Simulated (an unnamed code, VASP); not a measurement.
## W2CO2 in two plane-wave programs

Wanted: the spread between two codes on one cell, functional and k mesh. Of the first pair: The structure shown is the start of the unnamed-code relaxation below; VASP solves that cell, so the two are compared at the walk's first step.

Program: the unnamed code. Level of theory: plane waves, with VASP 6.6.1 beside it; PBE. Results are calculated unless marked as measured.

### 1. The structure

The cell holds 10 atoms: 2 C, 4 W and 4 O. Cell: a = 3.113 Å, b = 5.391 Å, c = 32.600 Å, α = 90.0°, β = 90.0°, γ = 90.0°. It derives from W2CO2. Vacuum lies along c.

### 2. The unnamed code: relaxation, PBE

The unnamed code runs on its default PAW (the set named soft_2) files.

The two programs are compared at the cell with which this relaxation starts, whose forces are those of its first step.

input.yaml

```yaml
crystal:
  lattice:
    - [3.112564471, 0.0, 0.0]
    - [0.0, 5.3911198055, 0.0]
    - [0.0, 0.0, 32.6]
  atoms:
    - { symbol: C, position: [-0.0257022789, 0.0, 0.3067484663] }
    - { symbol: C, position: [0.5257022789, 0.5, 0.3067484663] }
    - { symbol: W, position: [0.0227705809, 0.3333333333, 0.3406255946] }
    - { symbol: W, position: [0.4772294191, 0.8333333333, 0.3406255946] }
    - { symbol: W, position: [0.4772294191, 0.1666666667, 0.2728713379] }
    - { symbol: W, position: [0.0227705809, 0.6666666667, 0.2728713379] }
    - { symbol: O, position: [0.5087592079, 0.1666666667, 0.3754018262] }
    - { symbol: O, position: [-0.0087592079, 0.6666666667, 0.3754018262] }
    - { symbol: O, position: [-0.0087592079, 0.3333333333, 0.2380951064] }
    - { symbol: O, position: [0.5087592079, 0.8333333333, 0.2380951064] }
  periodic: [true, true, false]
kpoints:
  mp_grid: { grid: [12, 8, 1] }
hamiltonian:
  xc: pbe
scf:
  occupations: { method: methfessel_paxton, width: 0.15 }
output:
  forces: true
  stress: true
  eigenvalues: true
  write_density: true
  write_potential: true
  elf: true
  volumetric_format: npy
relax:
  adjacent_minimum: "off"
  f_tol: 0.002
  max_steps: 120
  cell: { stress_2d_tol: 0.005 }
```

Command:

```bash
dft run input.yaml --threads 8 --pin off --max-ram 14336MiB --backend cpu --events-out ev --progress --plain --runs-dir out
```

Numbers of over 12 decimals in the logs are rounded to 6 here.

The program printed:

```text
Engine: dft, aarch64-unknown-linux-gnu
Pseudopotentials: kind: paw
Pseudopotential: C, paw, valence charge 4, recommended cutoff 420 eV (normal), C.paw
Pseudopotential: W, paw, valence charge 14, recommended cutoff 420 eV (normal), W.paw
Pseudopotential: O, paw, valence charge 6, recommended cutoff 420 eV (normal), O.paw
Functional definition: PBE
  parameter kappa = 0.804
  parameter beta = 0.066725
  exchange = pbe_x(kappa = kappa, mu = beta*pi^2/3)
  correlation = pbe_c(beta = beta)
Crystal: 10 atoms, lattice volume = 547.035 Å³
Basis set: ecut = 420 eV, 10697 PW (Γ), exchange–correlation on 48×80×450 points (8 copies of the dense FFT grid, shifted against one another)
Bands: 54, of which v1, the nominal top of the filled ones, is band 44 counted from 1 (43 counted from 0)
Symmetry: 4 space group operations
Space group: P2/c (ITA 13), of the structure as read, at distance tolerance 8.2e-5 Å
k-points: 35 of 96
Non-local potential: C, projectors of the file, l = 0: 2, l = 1: 2, l = 2: 1
Non-local potential: W, projectors of the file, l = 0: 3, l = 1: 2, l = 2: 2, l = 3: 1
Non-local potential: O, projectors of the file, l = 0: 2, l = 1: 2, l = 2: 1
PAW form: soft (Blöchl's): semilocal exchange-correlation on the pseudo side does not see the compensation charge
PAW one-centre angular grid: C, 110 points (default); XC on 64 Gauss nodes
PAW one-centre angular grid: W, 590 points (default); XC on 64 Gauss nodes
PAW one-centre angular grid: O, 110 points (default); XC on 64 Gauss nodes
Initial density: superposition of atomic densities (neutral atoms: chi_scale 0, normalization atom), corrected by the library's trained network
Initial wavefunctions: pseudopotential atomic-orbital guess
Functional: x = pbe(κ = 0.804, μ = 0.219515), c = pbe(β = 0.066725)
SCF iter   1: F=—  HF=-44309.625006 eV  |F-HF|=—  |Δ(HF+E_count)|=         —  Δρ=5.24e-3  dr2=1.42e-1  ethr=1.77e-3  ⟨swp⟩=12.7  Hψ=13455  notcnv=0
preconditioner: auto → LDOS  [metal: Δε(μ)=0.032 eV  Ē_g=9.357 eV  σ=0.150 eV  W_gap=0.18  n_scr=54 (ndim 8)  ℏωp=11.9 eV  f_vac=0.780  D(μ)=2.80/eV (n_scr^D=8)  β→1.0]
SCF iter   2: F=—  HF=-44309.638464 eV  |F-HF|=—  |Δ(HF+E_count)|=   1.35e-2  S|Δr|=    0.00e0  Δρ=4.21e-3  dr2=9.74e-2  ethr=1.61e-4  ⟨swp⟩=3.9  Hψ=5692  notcnv=0  defer=70
SCF iter   3: F=—  HF=-44309.613825 eV  |F-HF|=—  |Δ(HF+E_count)|=   2.46e-2  S|Δr|=    0.00e0  Δρ=6.35e-4  dr2=1.70e-3  ethr=1.11e-4  ⟨swp⟩=3.3  Hψ=4154  notcnv=0  defer=70
SCF iter   4: F=—  HF=-44309.614779 eV  |F-HF|=—  |Δ(HF+E_count)|=   9.54e-4  S|Δr|=    0.00e0  Δρ=2.41e-4  dr2=3.67e-4  ethr=1.93e-6  ⟨swp⟩=3.0  Hψ=4271  notcnv=0  defer=70
SCF iter   5: F=—  HF=-44309.614678 eV  |F-HF|=—  |Δ(HF+E_count)|=   1.00e-4  S|Δr|=    0.00e0  Δρ=8.42e-5  dr2=2.72e-5  ethr=4.17e-7  ⟨swp⟩=3.4  Hψ=4018  notcnv=0  defer=70
SCF iter   6: F=—  HF=-44309.614634 eV  |F-HF|=—  |Δ(HF+E_count)|=   4.43e-5  S|Δr|=    0.00e0  Δρ=3.47e-5  dr2=5.68e-6  ethr=3.09e-8  ⟨swp⟩=3.7  Hψ=4684  notcnv=0  defer=27
SCF iter   7: F=—  HF=-44309.614633 eV  |F-HF|=—  |Δ(HF+E_count)|=   1.11e-6  S|Δr|=    0.00e0  Δρ=8.84e-6  dr2=3.59e-7  ethr=6.46e-9  ⟨swp⟩=3.5  Hψ=4332  notcnv=0  defer=27
iter 8 did not close the SCF: its close was put off until two iterations running show no level that it waits for move by more than its bar (scf_convergence_deferred on its scf_iter line)
SCF iter   8: F=-44309.614633 eV  HF=-44309.614633 eV  |F-HF|=1.68e-8  |Δ(HF+E_count)|=   2.14e-7  S|Δr|=    0.00e0  Δρ=1.06e-6  dr2=6.44e-9  ethr=1.14e-10  ⟨swp⟩=30.4  Hψ=26876  notcnv=0
iter 9 did not close the SCF: its close was put off until two iterations running show no level that it waits for move by more than its bar (scf_convergence_deferred on its scf_iter line)
SCF iter   9: F=-44309.614633 eV  HF=-44309.614633 eV  |F-HF|=9.02e-10  |Δ(HF+E_count)|=   2.00e-8  S|Δr|=    0.00e0  Δρ=3.39e-7  dr2=4.92e-10  ethr=7.32e-12  ⟨swp⟩=13.1  Hψ=18634  notcnv=0
SCF iter  10: F=-44309.614633 eV  HF=-44309.614633 eV  |F-HF|=7.28e-12  |Δ(HF+E_count)|=  7.93e-10  S|Δr|=    0.00e0  Δρ=6.21e-8  dr2=1.25e-11  ethr=1.00e-12  ⟨swp⟩=11.8  Hψ=17321  notcnv=0
SCF 1 converged in 10 iterations: F = -44309.614633 eV  dr2 = 1.25e-11
  greatest PAW one-centre occupation: 1.000 electrons in one spin orbital (limit 2), on the W atom at site 5 (counted from 0), in its partial waves of l = 0
relax step   1: F+E_penalty+E_count = -44309.61463328 eV  Δ(F+E_penalty+E_count) = +0.000e0 eV  max|allowed force component| = 1.689e-1 eV/Å  Δτ_max = 0.0000 Å  P = +0.179 N/m  Ω = 547.035 Å³  fix = [c, alpha, beta]  reactions: c +0.000 N/m; alpha +0.000 N/m/rad  (10 SCF iters, dr2 threshold 1.00e-7 eV, accepted)
Crystal: 10 atoms, lattice volume = 547.953 Å³
Basis set: ecut = 420 eV, 10699 PW (Γ), exchange–correlation on 48×80×450 points (8 copies of the dense FFT grid, shifted against one another)
[...]
SCF iter   7: F=-44309.692421 eV  HF=-44309.692421 eV  |F-HF|=1.24e-10  |Δ(HF+E_count)|=  5.09e-11  S|Δr|=    0.00e0  Δρ=6.32e-9  dr2=1.61e-13  ethr=1.00e-12  ⟨swp⟩=16.3  Hψ=14358  notcnv=0
SCF 21 converged in 7 iterations: F = -44309.692421 eV  dr2 = 1.61e-13
relax step  21: F+E_penalty+E_count = -44309.69242068 eV  Δ(F+E_penalty+E_count) = -2.342e-5 eV  max|allowed force component| = 3.154e-4 eV/Å  Δτ_max = 0.0000 Å  P = +0.001 N/m  Ω = 551.484 Å³  fix = [c, alpha, beta]  reactions: c +0.000 N/m; alpha +0.000 N/m/rad  stress off target by 3.05e-3 N/m on what of the cell is left free  SCF on the basis re-selected at this cell (its energy is not comparable with the rows above)  (7 SCF iters)
basis re-selected at this cell: Δ(F+E_penalty+E_count) = -2.342e-5 eV, ΔP = +0.000 N/m vs the last step (what re-selecting the basis moved, of the pressure what is left beyond the Pulay correction that the steps carried, after the strain that the cell walked since its last selection, with what the two solves' SCF thresholds leave and, on support functions, any second-order correction that the steps lacked; it is no m [...]
WARN: The output density's exchange-correlation potential varies sharply where the density is thin. Do not read a vacuum level from v_tot or v_xc, or from such a field of the output density. On a cell that repeats whose density bears no net charge and no dipole along the vacuum's axis use v_es (v_loc + v_h of the components); under efield.dipole_correction with no amplitude use v_es + v_field, which holds any externa [...]
SCF converged after 7 iterations
Stability not checked: this state was not tested for a lower state beside it, because cold or Methfessel-Paxton smearing, or corrected tetrahedra, fill the levels in a way that the test cannot read (fill_not_monotonic; see scf.lower_state_search)
Free energy (F): -44309.692421 eV
Harris-Foulkes:  -44309.692421 eV  (|F-HF|=1.24e-10)
Internal energy: -44309.692459 eV  (E = F + TS)
E sigma→0 (E₀):  -44309.692430 eV
Entropy (-TS):   0.000039 eV (0.004 meV/atom)
Fermi energy:    -5.828328 eV
--- Per-component energies (eV) ---
  E_band       = -2490.317588
  E_kinetic    = 2683.285801
  E_local      = -268819.359895  (includes V_loc(G=0)·N_el)
  E_nonlocal   = 243.838297
  E_hartree    = 132753.305840
  E_xc         = -1459.713668
  E_vxc        = -1451.700143  (∫ρ·V_xc dr)
  E_paw        = -35077.944929  (= ΣΔE_a)
  E_vpaw       = -653.002767  (= ΣTr[D̂ρ^β])
  E_aug_tail   = 0.009421  (compensation charges beyond the density's cutoff)
  E_ewald      = 125366.886673
  E_smearing   = 0.000039  (= −TS)
  E_closure    = 0.000000  (closes the sum)
  Σ components = -44309.692421   (vs F -44309.692421, Δ=0.00e0)
--- Forces (eV/Å), atoms counted from 1 ---
  atom   1  C     -0.00031544     0.00000000    -0.00000000
  atom   2  C      0.00031544     0.00000000     0.00000000
  atom   3  W     -0.00013458    -0.00011767    -0.00010517
  atom   4  W      0.00013458    -0.00011767    -0.00010517
  atom   5  W      0.00013458     0.00011767     0.00010517
  atom   6  W     -0.00013458     0.00011767     0.00010517
  atom   7  O     -0.00008673     0.00002338     0.00021197
  atom   8  O      0.00008673     0.00002338     0.00021197
  atom   9  O      0.00008673    -0.00002338    -0.00021197
  atom  10  O     -0.00008673    -0.00002338    -0.00021197
  max |Σ_I F_I| component: 0.00e0 eV/Å
--- 2D stress c σ (N/m, compression-positive) ---
        0.003049      -0.000000      -0.000000
       -0.000000      -0.000581      -0.000000
       -0.000000      -0.000000       0.000000
  P = ½ c Tr σ = 0.0012 N/m
--- Band table (eV; the first three rows and the last of 35) ---
  k-point 0: bands = [... 40 lower, -8.3713, -8.3023, -7.9125, -6.9231, -5.6492, -5.1955, -4.9424, -4.6532, ... 6 higher]
  k-point 1: bands = [... 40 lower, -8.4245, -7.9549, -7.7700, -6.9237, -5.6809, -5.0522, -4.8736, -4.7553, ... 6 higher]
  k-point 2: bands = [... 40 lower, -8.3920, -7.8191, -7.5310, -6.9284, -5.6572, -5.0319, -4.7312, -4.6859, ... 6 higher]
  k-point 34: bands = [... 40 lower, -8.3797, -8.3797, -5.7778, -5.7778, -4.8727, -4.8727, -4.5629, -4.5629, ... 6 higher]
--- Relaxed structure (18 steps of the walk, 18 accepted, 3 SCFs on fresh bases) ---
  F+E_penalty+E_count = -44309.69242068 eV   max|allowed force component| = 3.154e-4 eV/Å   (the final SCF, on the basis selected at the relaxed cell)
  cell:  # Å, volume = 551.4844 Å³
    - [3.244490, 0, 0]
    - [0, 5.213977, 0]
    - [0, 0, 32.6]
  atoms:
    - { symbol: C, position: [-0.042348, 0, 0.306748] }
    - { symbol: C, position: [0.542348, 0.5, 0.306748] }
    - { symbol: W, position: [0.042432, 0.338714, 0.340621] }
    - { symbol: W, position: [0.457568, 0.838714, 0.340621] }
    - { symbol: W, position: [0.457568, 0.161286, 0.272876] }
    - { symbol: W, position: [0.042432, 0.661286, 0.272876] }
    - { symbol: O, position: [0.517154, 0.173476, 0.374804] }
    - { symbol: O, position: [-0.017154, 0.673476, 0.374804] }
    - { symbol: O, position: [-0.017154, 0.326524, 0.238693] }
    - { symbol: O, position: [0.517154, 0.826524, 0.238693] }
```

Wall time 3.6 min (8 threads of Arm Neoverse V2, shared host); peak memory 2.2 GiB.

(Continued in part 2 of 2.)

[Lines on the potential files, build, host, timing and source positions are cut from VASP's logs without a mark.]

[Logs are printed without paths, hosts, clocks, repeated set-up lines and the standing remarks that a program may print on its own settings, such as how far it seeks lower states.]

[Hosts, paths, dates, database ids (printed as entryN), source tags and the programs' standing remarks are cut or masked in the printed files.]

[VASP runs that did not converge can be left out without a line of their own.]
